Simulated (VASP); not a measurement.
A 71-atom supercell of GaN (wurtzite) holds Ga vacancy in charge state +2. It is relaxed twice, with the total moment held at 1 and at 3 μB. Level of theory: PBE GGA, VASP's PBE PAW potentials (set 64) (plane waves; VASP). Numerical set-up: PREC = Normal, LREAL = Auto, ISYM = 0, NELECT = 283.0, EDIFF = 1E-5, 400 eV cut-off, 1×1×1 Γ-centred mesh, Gaussian smearing of 0.050 eV, potentials Ga N.

The cell is charged, with a uniform compensating background. The supercell is sampled at Γ alone, which is coarse: total energies, pressure and levels can be off, energies of defects by several tenths of an eV.

**Question.** How far apart in energy are the two spin states, and does this set-up settle their order?

**Answer.** The state with 1 μB comes out lower by 0.05 eV (energies extrapolated to zero smearing), which doesn't settle the order. The smearing leaves fractional occupations, with entropy terms of 0.03 eV at 1 μB and 0.07 eV at 3 μB, and sampling at Γ alone adds its own error. The two states are nearly degenerate at this level.

The cell is a supercell with a defect, built from GaN (wurtzite).
